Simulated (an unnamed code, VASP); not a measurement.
# CdBr2: VASP beside the unnamed code

Wanted: the spread between two codes on one cell, functional and k mesh. The cell is generated by rule, not measured, and may not be a known phase. Of the first pair: The structure shown is the start of the unnamed-code relaxation below; VASP solves that cell, so the two are compared at the walk's first step.

Program: the unnamed code. Level of theory: plane waves, with VASP 6.6.1 beside it; PBE with D3(BJ). Results are calculated unless marked as measured.

## 1. Starting point

Symmetry: P-3m1, No. 164, trigonal system. Conventional cell: a = 4.160 Å, b = 4.160 Å, c = 6.270 Å, α = 90.00°, β = 90.00°, γ = 120.00°. Br has 3 Cd at 2.86 Å nearest. Nearest to Cd lie 6 Br at 2.86 Å. Farther neighbours and most contacts between anions are not listed.

## 2. The unnamed code: relaxation, PBE with D3(BJ)

The unnamed code runs on its default PAW (the set named soft_2) files.

The two programs are compared at the cell with which this relaxation starts, whose forces are those of its first step.

The input, input.yaml:

```yaml
crystal:
  lattice:
    - [4.16, 0.0, 0.0]
    - [-2.08, 3.6026656797, 0.0]
    - [0.0, 0.0, 6.27]
  atoms:
    - { symbol: Br, position: [0.3333333333, 0.6666666667, 0.0] }
    - { symbol: Cd, position: [0.0, 0.0, 0.2472089314] }
    - { symbol: Br, position: [0.6666666667, 0.3333333333, 0.4944178628] }
kpoints:
  mp_grid: { grid: [6, 6, 4] }
scf:
  occupations: { method: fixed }
  max_iter: 120
hamiltonian:
  xc: pbe
  dispersion: d3bj
output: {}
relax:
  f_tol: 0.01
  max_steps: 40
  cell: { fix: [a, b, angles] }
```

Run with:

```console
$ dft run input.yaml --threads 4 --pin off --max-ram 8192MiB --backend cpu --events-out ev --progress --plain --runs-dir out
```

Numbers of over 12 decimals in the logs are rounded to 6 here.

Output:

```text
Engine: dft, aarch64-unknown-linux-gnu
Pseudopotentials: kind: paw
Pseudopotential: Br, paw, valence charge 7, recommended cutoff 420 eV (normal), Br.paw
Pseudopotential: Cd, paw, valence charge 20, recommended cutoff 420 eV (normal), Cd.paw
Functional definition: PBE
  parameter kappa = 0.804
  parameter beta = 0.066725
  exchange = pbe_x(kappa = kappa, mu = beta*pi^2/3)
  correlation = pbe_c(beta = beta)
Crystal: 3 atoms, lattice volume = 93.969 Å³
Basis set: ecut = 420 eV, 1791 PW (Γ), exchange–correlation on 60×60×90 points (8 copies of the dense FFT grid, shifted against one another)
Bands: 21, of which v1, the nominal top of the filled ones, is band 17 counted from 1 (16 counted from 0)
Symmetry: 12 space group operations
Space group: P-3m1 (ITA 164), of the structure as read, at distance tolerance 4.5e-5 Å
k-points: 24 of 144
Non-local potential: Br, projectors of the file, l = 0: 2, l = 1: 2, l = 2: 2
Non-local potential: Cd, projectors of the file, l = 0: 3, l = 1: 2, l = 2: 2, l = 3: 1
PAW form: soft (Blöchl's): semilocal exchange-correlation on the pseudo side does not see the compensation charge
PAW one-centre angular grid: Br, 110 points (default); XC on 64 Gauss nodes
PAW one-centre angular grid: Cd, 590 points (default); XC on 64 Gauss nodes
Initial density: superposition of atomic densities (neutral atoms: chi_scale 0, normalization atom), corrected by the library's trained network
Initial wavefunctions: pseudopotential atomic-orbital guess
Functional: x = pbe(κ = 0.804, μ = 0.219515), c = pbe(β = 0.066725)
SCF iter   1: F=—  HF=-13824.185286 eV  |F-HF|=—  |Δ(HF+E_count)|=         —  Δρ=5.24e-4  dr2=6.68e-4  ethr=1.77e-3  ⟨swp⟩=5.0  Hψ=2075  notcnv=0  defer=46
preconditioner: auto → Resta (q_TF=auto, 2.303 Å⁻¹)  ε∞=3.8  [insulator: Δε(μ)=2.516 eV  Ē_g=11.744 eV  n_scr=22 (ndim 8)  ℏωp=19.5 eV  f_vac=0.115  ε∞_Penn≈3.8]
SCF iter   2: F=—  HF=-13824.185960 eV  |F-HF|=—  |Δ(HF+E_count)|=   6.74e-4  Δρ=2.43e-4  dr2=4.19e-5  ethr=1.97e-6  ⟨swp⟩=3.1  Hψ=1295  notcnv=0  defer=46
SCF iter   3: F=—  HF=-13824.186012 eV  |F-HF|=—  |Δ(HF+E_count)|=   5.10e-5  Δρ=1.16e-4  dr2=1.09e-5  ethr=1.23e-7  ⟨swp⟩=2.1  Hψ=678  notcnv=0  defer=45
SCF iter   4: F=—  HF=-13824.186023 eV  |F-HF|=—  |Δ(HF+E_count)|=   1.20e-5  Δρ=1.53e-5  dr2=2.48e-7  ethr=3.21e-8  ⟨swp⟩=2.0  Hψ=790  notcnv=0  defer=45
iter 5 did not close the SCF: its close was put off for the readings that it lacked (scf_convergence_deferred on its scf_iter line)
SCF iter   5: F=-13824.186024 eV  HF=-13824.186024 eV  |F-HF|=9.86e-9  |Δ(HF+E_count)|=   2.47e-7  Δρ=9.13e-6  dr2=5.12e-8  ethr=7.29e-10  ⟨swp⟩=2.7  Hψ=950  notcnv=0  defer=45
SCF iter   6: F=-13824.186024 eV  HF=-13824.186024 eV  |F-HF|=7.62e-9  |Δ(HF+E_count)|=   8.86e-9  Δρ=1.82e-6  dr2=2.56e-9  ethr=1.50e-10  ⟨swp⟩=3.0  Hψ=2015  notcnv=0
SCF 1 converged in 6 iterations: F = -13824.186024 eV  dr2 = 2.56e-9
  greatest PAW one-centre occupation: 1.000 electrons in one spin orbital (limit 2), on the Cd atom at site 1 (counted from 0), in its partial waves of l = 0
relax step   1: F+E_penalty+E_count = -13824.18602374 eV  Δ(F+E_penalty+E_count) = +0.000e0 eV  max|allowed force component| = 2.178e-1 eV/Å  Δτ_max = 0.0000 Å  P = -2.411 GPa  Ω = 93.969 Å³  fix = [a, b, alpha, beta, gamma]  reactions: a -2.880, b -2.880 GPa  (6 SCF iters, dr2 threshold 1.00e-7 eV, accepted)
[...]
relax step   3: F+E_penalty+E_count = -13824.20022901 eV  Δ(F+E_penalty+E_count) = -7.954e-3 eV  max|allowed force component| = 8.221e-3 eV/Å  Δτ_max = 0.0436 Å  P = -1.518 GPa  Ω = 92.203 Å³  energy of the carried Pulay correction = +2.835e-4 eV  fix = [a, b, alpha, beta, gamma]  reactions: a -2.150, b -2.150 GPa  (6 SCF iters, dr2 threshold 3.00e-7 eV, accepted)
[...]
relax step   4: F+E_penalty+E_count = -13824.20167859 eV  Δ(F+E_penalty+E_count) = -1.450e-3 eV  max|allowed force component| = 1.204e-2 eV/Å  Δτ_max = 0.0172 Å  P = -1.491 GPa  Ω = 91.199 Å³  energy of the carried Pulay correction = +4.488e-4 eV  fix = [a, b, alpha, beta, gamma]  reactions: a -2.150, b -2.150 GPa  (5 SCF iters, dr2 threshold 1.59e-7 eV, accepted)
[...]
relax step   5: F+E_penalty+E_count = -13824.20205794 eV  Δ(F+E_penalty+E_count) = -3.793e-4 eV  max|allowed force component| = 9.928e-4 eV/Å  Δτ_max = 0.0056 Å  P = -1.389 GPa  Ω = 90.614 Å³  energy of the carried Pulay correction = +5.465e-4 eV  fix = [a, b, alpha, beta, gamma]  reactions: a -2.074, b -2.074 GPa  (5 SCF iters, dr2 threshold 7.42e-8 eV, accepted)
[...]
relax step   6: F+E_penalty+E_count = -13824.20148053 eV  Δ(F+E_penalty+E_count) = +5.774e-4 eV  max|allowed force component| = 9.416e-4 eV/Å  Δτ_max = 0.0000 Å  P = -1.388 GPa  Ω = 90.614 Å³  fix = [a, b, alpha, beta, gamma]  reactions: a -2.073, b -2.073 GPa  stress off target by 1.77e-2 GPa on what of the cell is left free  SCF on the basis re-selected at this cell (its energy is not comparable with the rows above)  (6 SCF iters)
basis re-selected at this cell: Δ(F+E_penalty+E_count) = +5.774e-4 eV, ΔP = +0.001 GPa vs the last step (what re-selecting the basis moved, of the pressure what is left beyond the Pulay correction that the steps carried, after the strain that the cell walked since its last selection, with what the two solves' SCF thresholds leave and, on support functions, any second-order correction that the steps lacked; it is no m [...]
SCF converged after 6 iterations
Free energy (F): -13824.201481 eV
Harris-Foulkes:  -13824.201481 eV  (|F-HF|=7.28e-12)
Internal energy: -13824.201481 eV  (E = F + TS)
E sigma→0 (E₀):  -13824.201481 eV
Fermi energy:    3.810830 eV
--- Per-component energies (eV) ---
  E_band       = -583.206045
  E_kinetic    = 769.907992
  E_local      = -5120.189089  (includes V_loc(G=0)·N_el)
  E_nonlocal   = 175.588788
  E_hartree    = 2292.039334
  E_xc         = -703.953267
  E_vxc        = -426.433882  (∫ρ·V_xc dr)
  E_paw        = -8578.379036  (= ΣΔE_a)
  E_vpaw       = -566.158648  (= ΣTr[D̂ρ^β])
  E_aug_tail   = 0.000014  (compensation charges beyond the density's cutoff)
  E_ewald      = -2658.428636
  E_disp       = -0.787581  (pairwise vdW)
  E_smearing   = -0.000000  (= −TS)
  E_closure    = -0.000000  (closes the sum)
  Σ components = -13824.201481   (vs F -13824.201481, Δ=0.00e0)
--- Forces (eV/Å), atoms counted from 1 ---
  atom   1  Br     0.00000000     0.00000000     0.00094158
  atom   2  Cd     0.00000000    -0.00000000     0.00000000
  atom   3  Br     0.00000000    -0.00000000    -0.00094158
  max |Σ_I F_I| component: 1.97e-31 eV/Å
--- Stress (GPa, compression-positive) ---
       -2.073323       0.000000      -0.000000
        0.000000      -2.073323      -0.000000
       -0.000000      -0.000000      -0.017738
  P = ⅓ Tr σ = -1.3881 GPa (-13.881 kbar)
--- Relaxed structure (5 steps of the walk, 5 accepted, 1 SCFs on fresh bases) ---
  F+E_penalty+E_count = -13824.20148053 eV   max|allowed force component| = 9.416e-4 eV/Å   (the final SCF, on the basis selected at the relaxed cell)
  cell:  # Å, volume = 90.6140 Å³
    - [4.160000, 0, 0]
    - [-2.080000, 3.602666, 0]
    - [0, 0, 6.046134]
  atoms:
    - { symbol: Br, position: [0.333333, 0.666667, -0.000321073] }
    - { symbol: Cd, position: [0, 0, 0.247209] }
    - { symbol: Br, position: [0.666667, 0.333333, 0.494739] }
```

Elapsed: 3.4 s, on 4 threads of Arm Neoverse V2, shared host; peak memory 0.39 GiB.

The column dr2 measures how far the density is from self-consistency, as an energy; F and HF (Harris–Foulkes) agree once it is small.

## 3. VASP: single point, PBE with D3(BJ), start cell, pair 1

The same cell, functional and mesh now go to VASP, with its own data sets.

Lines of VASP's logs that name or quote its potential files are left out.

The input, INCAR:

```
PREC = Accurate
ENCUT = 520
EDIFF = 1E-7
ISMEAR = 0
SIGMA = 0.01
LREAL = F
LASPH = T
NELM = 60
ALGO = Normal
ISIF = 2
LWAVE = F
LCHARG = T
GGA = PE
IVDW = 12
LELF = T
LVHAR = T
NBANDS = 20
```

The input, POSCAR:

```
CdBr2
1.0
    4.1600000000      0.0000000000      0.0000000000
   -2.0800000000      3.6026656797      0.0000000000
    0.0000000000      0.0000000000      6.2700000000
Br Cd
2 1
Direct
    0.3333333333      0.6666666667      0.0000000000
    0.6666666667      0.3333333333      0.4944178628
    0.0000000000      0.0000000000      0.2472089314
```

The input, KPOINTS:

```
regular mesh
0
Gamma
  6 6 4
```

Potentials, in the order of the species: Br and Cd (PBE family, release 64).

Run with:

```console
$ mpirun -np 1 vasp_std > vasp.out
```

Output:

```text
[banner, memory and clock lines left out]
POSCAR found type information on POSCAR BrCd
 POSCAR found :  2 types and       3 ions
 LDA part: xc-table for (Slater+PW92), standard interpolation
 POSCAR, INCAR and KPOINTS ok, starting setup
 FFT: planning ... GRIDC
 FFT: planning ... GRID_SOFT
 FFT: planning ... GRID
 WAVECAR not read
 entering main loop
N       E                     dE             d eps       ncg     rms          rms(c)
DAV:   1     0.172553245115E+03    0.17255E+03   -0.11919E+04   960   0.114E+03
DAV:   2     0.442521621163E+01   -0.16813E+03   -0.16295E+03  1176   0.264E+02
DAV:   3    -0.706599148896E+01   -0.11491E+02   -0.11442E+02  1124   0.689E+01
DAV:   4    -0.716578256218E+01   -0.99791E-01   -0.99772E-01  1060   0.685E+00
DAV:   5    -0.716645435774E+01   -0.67180E-03   -0.67179E-03  1180   0.556E-01    0.584E+00
DAV:   6    -0.667053237684E+01    0.49592E+00   -0.78946E-01   988   0.932E+00    0.497E+00
DAV:   7    -0.662885175324E+01    0.41681E-01   -0.24079E-01  1052   0.316E+00    0.239E+00
DAV:   8    -0.662814292242E+01    0.70883E-03   -0.31223E-02  1012   0.188E+00    0.311E-01
DAV:   9    -0.662783844782E+01    0.30447E-03   -0.43917E-03  1040   0.727E-01    0.134E-01
DAV:  10    -0.662791152310E+01   -0.73075E-04   -0.51776E-04  1028   0.213E-01    0.480E-02
DAV:  11    -0.662793365163E+01   -0.22129E-04   -0.55012E-05  1092   0.642E-02    0.200E-02
DAV:  12    -0.662793766306E+01   -0.40114E-05   -0.98652E-06  1044   0.228E-02    0.679E-03
DAV:  13    -0.662793755286E+01    0.11020E-06   -0.96566E-07  1096   0.858E-03    0.214E-03
DAV:  14    -0.662793761624E+01   -0.63375E-07   -0.31280E-07  1028   0.429E-03
   1 F= -.73863486E+01 E0= -.73863486E+01  d E =-.101340E-50
```

(Continued in part 2 of 2.)

[Lines on the potential files, build, host, timing and source positions are cut from VASP's logs without a mark.]

[Logs are printed without paths, hosts, clocks, repeated set-up lines and the standing remarks that a program may print on its own settings, such as how far it seeks lower states.]

[Hosts, paths, dates, database ids (printed as entryN), source tags and the programs' standing remarks are cut or masked in the printed files.]

[VASP runs that did not converge can be left out without a line of their own.]
